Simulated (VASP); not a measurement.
# La2O3: structure and properties in VASP, part 2 of 6

Aim: relax La2O3 with rev-vdW-DF2, compute its properties on that cell and hold them against experiment. The start is a computed cell from the Materials Project.

VASP 6.6.1; rev-vdW-DF2; plane waves and PAW (La, O).

So far, gap on the k-mesh (eV): step 2 (relaxing cell and atoms (rev-vdW-DF2)) 3.88.

### Step 3. Single point with fields (rev-vdW-DF2)

The relaxed cell gets a fresh self-consistent run, on a basis set for its own volume, to fix the density and to check the remaining stress.

Input file INCAR:

```
SYSTEM = La2O3
PREC = Accurate
ENCUT = 520
EDIFF = 1E-06
NELM = 100
ISMEAR = 0
SIGMA = 0.05
LREAL = .FALSE.
ALGO = Normal
GGA = MK
AGGAC = 0
LUSE_VDW = .TRUE.
PARAM1 = 0.1234
PARAM2 = 0.711357
ZAB_VDW = -1.8867
LASPH = .TRUE.
NBANDS = 26
LORBIT = 11
LWAVE = .FALSE.
LCHARG = .TRUE.
ISIF = 2
LELF = .TRUE.
LVHAR = .TRUE.
```

Input file POSCAR:

```
La2O3
1.0
    3.9280473775      0.0000000000      0.0000000000
   -1.9640236888      3.4017888162      0.0000000000
    0.0000000000      0.0000000000      6.0957531635
La O
2 3
Direct
    0.6666666700      0.3333333300      0.7546212379
    0.3333333300      0.6666666700      0.2453787621
    0.6666666700      0.3333333300      0.3536788706
    0.3333333300      0.6666666700      0.6463211294
    0.0000000000      0.0000000000      0.0000000000
```

Input file KPOINTS:

```
Automatic mesh
0
Gamma
7 7 4
0 0 0
```

Potentials, in the order of the species: La and O (PBE family, release 64).

Launch:

```console
> mpirun -np 4 vasp_std
```

Log:

```text
[banner, memory and clock lines left out]
running    4 mpi-ranks, on    1 nodes
 distrk:  each k-point on    4 cores,    1 groups
 distr:  one band on    1 cores,    4 groups

 POSCAR found type information on POSCAR LaO
 POSCAR found :  2 types and       5 ions
 [... a notice as in an earlier step ...]

 [... a notice as in an earlier step ...]

 LDA part: xc-table for (Slater+PW92), standard interpolation
|                                                                             |
|           W    W    AA    RRRRR   N    N  II  N    N   GGGG   !!!           |
|           W    W   A  A   R    R  NN   N  II  NN   N  G    G  !!!           |
|           W    W  A    A  R    R  N N  N  II  N N  N  G       !!!           |
|           W WW W  AAAAAA  RRRRR   N  N N  II  N  N N  G  GGG   !            |
|           WW  WW  A    A  R   R   N   NN  II  N   NN  G    G                |
|           W    W  A    A  R    R  N    N  II  N    N   GGGG   !!!           |
|                                                                             |
|     The number of bands has been changed from the values supplied in        |
|     The orbitals not found in the WAVECAR file will be initialized with     |
|     random numbers, which is usually adequate. For correlated               |
|     calculations, however, you should redo the groundstate calculation.     |
|     I found NBANDS = 26. Now, NBANDS = 28.                                  |
|                                                                             |

 POSCAR, INCAR and KPOINTS ok, starting setup
 FFT: planning ... GRIDC
 FFT: planning ... GRID_SOFT
 FFT: planning ... GRID
 WAVECAR not read
 entering main loop
       N       E                     dE             d eps       ncg     rms          rms(c)
DAV:   1     0.479180897211E+03    0.47918E+03   -0.15527E+04  1648   0.220E+03
DAV:   2     0.901977158450E+02   -0.38898E+03   -0.36951E+03  2080   0.354E+02
DAV:   3    -0.254836564120E+02   -0.11568E+03   -0.11180E+03  2556   0.196E+02
DAV:   4    -0.392091564698E+02   -0.13726E+02   -0.13687E+02  2636   0.711E+01
DAV:   5    -0.401529675023E+02   -0.94381E+00   -0.94302E+00  2736   0.210E+01    0.150E+01
DAV:   6    -0.344472198963E+02    0.57057E+01   -0.50551E+01  2520   0.381E+01    0.762E+00
DAV:   7    -0.343875422997E+02    0.59678E-01   -0.53350E+00  3008   0.206E+01    0.352E+00
DAV:   8    -0.343651641293E+02    0.22378E-01   -0.60697E-01  2760   0.596E+00    0.119E+00
DAV:   9    -0.343502109933E+02    0.14953E-01   -0.10447E-01  2848   0.237E+00    0.321E-01
DAV:  10    -0.343516890592E+02   -0.14781E-02   -0.22013E-02  2736   0.902E-01    0.158E-01
DAV:  11    -0.343522905392E+02   -0.60148E-03   -0.66396E-03  2928   0.567E-01    0.119E-01
DAV:  12    -0.343522193437E+02    0.71196E-04   -0.23082E-03  2688   0.285E-01    0.539E-02
DAV:  13    -0.343522100069E+02    0.93368E-05   -0.92725E-04  2832   0.192E-01    0.193E-02
DAV:  14    -0.343522059488E+02    0.40581E-05   -0.10087E-04  2648   0.791E-02    0.421E-03
DAV:  15    -0.343522064915E+02   -0.54264E-06   -0.69692E-06  2384   0.230E-02
   1 F= -.34352206E+02 E0= -.34352206E+02  d E =-.744643E-16
```

Wall time 46 s (4 MPI ranks of Intel Xeon Platinum 8559C (Emerald Rapids), shared host); peak memory 1.1 GiB.

Parts of OUTCAR (step 3):

```text
  LATTYP: Found a hexagonal cell.
 ALAT       =     3.9280473775
 C/A-ratio  =     1.5518532690

The static configuration has the point symmetry D_3d.

 Found     28 irreducible k-points:

   k-points           NKPTS =     28   k-points in BZ     NKDIM =     28   number of bands    NBANDS=     28

   ENCUT  =  520.0 eV  38.22 Ry    6.18 a.u.   7.30  7.30 11.33*2*pi/ulx,y,z

   NELECT =      40.0000    total number of electrons

 E-fermi :   6.1316

 k-point     1 :       0.0000    0.0000    0.0000
  band No.  band energies     occupation
    ...
     16       3.8236      2.00000
     17       4.2077      2.00000
     18       5.4849      2.00000
     19       5.4849      2.00000
     20       5.7571      2.00000
     21      10.1016      0.00000
     22      10.4591      0.00000
     23      10.4591      0.00000
     24      11.0415      0.00000
     25      11.2230      0.00000
    ...

 k-point     2 :       0.1429    0.0000    0.0000
  band No.  band energies     occupation
    ...
     16       3.9022      2.00000
     17       4.6851      2.00000
     18       5.2053      2.00000
     19       5.4740      2.00000
     20       5.6896      2.00000
     21      10.2383      0.00000
     22      10.4703      0.00000
     23      10.5978      0.00000
     24      11.0750      0.00000
     25      11.1824      0.00000
    ...

Total vdW correction in eV:      6.0187935

  Total        0.0173567      0.0173567      0.0042728     -0.0000000     -0.0000000      0.0000000
  in kB        0.3414028      0.3414028      0.0840453     -0.0000000     -0.0000000      0.0000000
  external PRESSURE =       0.2556170 kB  Pullay stress =       0.0000000 kB

  energy-cutoff  :      520.00
  volume of cell :       81.45
      direct lattice vectors                 reciprocal lattice vectors
     3.928047377  0.000000000  0.000000000     0.254579414  0.146981493  0.000000000
    -1.964023689  3.401788816  0.000000000     0.000000000  0.293962987  0.000000000
     0.000000000  0.000000000  6.095753164     0.000000000  0.000000000  0.164048637

 POSITION                                       TOTAL-FORCE (eV/Angst)
 -----------------------------------------------------------------------------------
      1.96402      1.13393      4.59998        -0.000000      0.000000      0.000527
     -0.00000      2.26786      1.49577         0.000000     -0.000000     -0.000527
      1.96402      1.13393      2.15594         0.000000      0.000000     -0.000266
     -0.00000      2.26786      3.93981        -0.000000     -0.000000      0.000266
      0.00000      0.00000      0.00000        -0.000000      0.000000      0.000000
 -----------------------------------------------------------------------------------
    total drift:                                0.000000      0.000000     -0.000000

  FREE ENERGIE OF THE ION-ELECTRON SYSTEM (eV)
  ---------------------------------------------------
  free  energy   TOTEN  =       -34.3522064915 eV

  energy  without entropy=      -34.3522064915  energy(sigma->0) =      -34.35220649

Total vdW correction in eV:      6.0188621

 total charge
# of ion       s       p       d       f       tot
--------------------------------------------------
    1        2.010   5.694   0.640   0.244   8.588
    2        2.010   5.694   0.640   0.244   8.588
    3        1.564   3.463   0.000   0.000   5.027
    4        1.564   3.463   0.000   0.000   5.027
    5        1.550   3.380   0.000   0.000   4.930
--------------------------------------------------
tot          8.700  21.692   1.280   0.488  32.161

[... 3 parts as in an earlier step ...]

[... 6 further parts left out ...]
```

This step gave:

- SCF cycles: 15
- bands: 28
- Fermi energy: 6.132 eV
- pressure: 0.02556 GPa

Valence electrons inside each PAW sphere by angular momentum. Sphere charges, by row:

| atom | s (e) | p (e) | d (e) | f (e) | tot (e) |
| --- | --- | --- | --- | --- | --- |
| La1 | 2.01 | 5.694 | 0.64 | 0.244 | 8.588 |
| La2 | 2.01 | 5.694 | 0.64 | 0.244 | 8.588 |
| O3 | 1.564 | 3.463 | 0 | 0 | 5.027 |
| O4 | 1.564 | 3.463 | 0 | 0 | 5.027 |
| O5 | 1.55 | 3.38 | 0 | 0 | 4.93 |

ELF in the ac plane at fractional y = 0.333, with atoms of La and O within 0.2 Å of it. It is the smooth field of the valence electrons, not physical close to the nuclei.

Ten even steps from '_' (0.03) to '@' (0.86), each cell a mean:
```
::--====::____::==++++--..__
..::--::..__::##%%@@@@##==..
__________::**@@@@@@@@@@%%--
__________--%%@@@@##%%@@@@**
..________==@@@@##--++@@@@##
....::::..==%%@@%%++**@@@@**
..::==--..::##@@@@@@@@@@%%==
..--++==::..==%%@@@@@@%%++::
..--++==..__..--==++++--..__
__..::::..____..::::::..____
____________::++**####**--..
__________::++%%@@@@@@@@##--
____....__::**@@%%**##@@%%==
..::==--..::**@@%%++**@@%%--
..==**++--..==%%@@%%%%@@**::
::++##**--..::##%%@@@@%%==..
::==++++--....==**####++..__
..::::::..____..::==--..____
__......____________________
..::::::..__________________
::--==----..______________..
```
Columns run along a (3.9 Å), rows up along c (6.1 Å). Atoms in or near the plane, at fractional coordinates: La at (0.67, 0.75), O at (0.67, 0.35).

Electrostatic potential energy in the ac plane at fractional y = 0.333, with atoms of La and O within 0.2 Å of it. With pseudopotentials it is smooth inside the atoms' cores, unlike the true potential.

Ten even steps from '_' (-90 eV) to '@' (4 eV), each cell a mean:
```
@@@@@@@@@@@@@@@@%%%%%%@@@@@@
@@@@@@@@@@@@@@%%######%%%%@@
@@@@@@@@@@@@%%**==::--++##%%
@@@@@@@@@@%%##--..____::**%%
@@@@@@@@@@%%**::________++##
@@@@@@@@@@%%**::______..++%%
@@@@@@@@@@@@##==::__..--**%%
@@@@@@@@@@@@%%##++==++**%%@@
@@@@@@@@@@@@@@%%%%%%%%%%@@@@
@@@@@@@@@@@@@@@@@@@@@@@@@@@@
@@@@@@@@@@@@@@@@@@@@@@@@@@@@
@@@@@@@@@@@@@@@@##**##@@@@@@
@@@@@@@@@@@@@@%%++====##@@@@
@@@@@@@@@@@@@@##======**@@@@
@@%%%%%%@@@@@@%%**==++%%@@@@
@@%%%%%%%%@@@@@@@@%%@@@@@@@@
@@%%%%%%@@@@@@@@@@@@@@@@@@@@
@@@@@@@@@@@@@@@@@@@@@@@@@@@@
@@@@@@@@@@@@@@@@@@@@@@@@@@@@
@@@@@@@@@@@@@@@@@@@@@@@@@@@@
@@@@@@@@@@@@@@@@@@@@@@@@@@@@
```
Columns run along a (3.9 Å; values clipped at the 3rd and 97th percentile), rows up along c (6.1 Å). Atoms in or near the plane, at fractional coordinates: La at (0.67, 0.75), O at (0.67, 0.35).

Valence density in the ac plane at fractional y = 0.333, with atoms of La and O within 0.2 Å of it. It is the smooth field of the valence electrons, not physical close to the nuclei.

Ten steps, logarithmic in the rise over the least value, from '_' (0.0 e/Å³) to '@' (7.2 e/Å³), each cell a mean:
```
..::::::......::------::....
............::==++++++==--::
..........::==**********++--
::..__....--++**********++==
::......::==++**++::==****==
::::....::==++****==++****==
::::::::::--++**********++==
::::::::::::--++******++==::
............::--======--::..
____....____..::------::....
__________..::--==++++==::..
..________..--++##%%##**==::
..........::==**%%@@@@##++--
::::::::::::==##@@@@@@%%++--
::----------==**%%@@%%##==--
----====--::--==++****++--::
::--------::::::--==----::..
::::----::..................
..::::::::..________________
..::::::....________________
..::::::....______________..
```
Columns run along a (3.9 Å), rows up along c (6.1 Å). Atoms in or near the plane, at fractional coordinates: La at (0.67, 0.75), O at (0.67, 0.35).

In this run the pressure is 0.03 GPa, small enough to go on.

(Part 2 of 6 ends here.)

[Lines on the potential files, build, host, timing and source positions are cut from VASP's logs without a mark.]

[Logs are printed without paths, hosts, clocks, repeated set-up lines and the standing remarks that a program may print on its own settings, such as how far it seeks lower states.]

[Hosts, paths, dates, database ids (printed as entryN), source tags and the programs' standing remarks are cut or masked in the printed files.]

[A measured line is paired with the nearest computed mode of its activity, which favours agreement.]

[In band tables of VASP the shares of atoms and orbitals are scaled to a sum of 1 inside the atoms' spheres.]
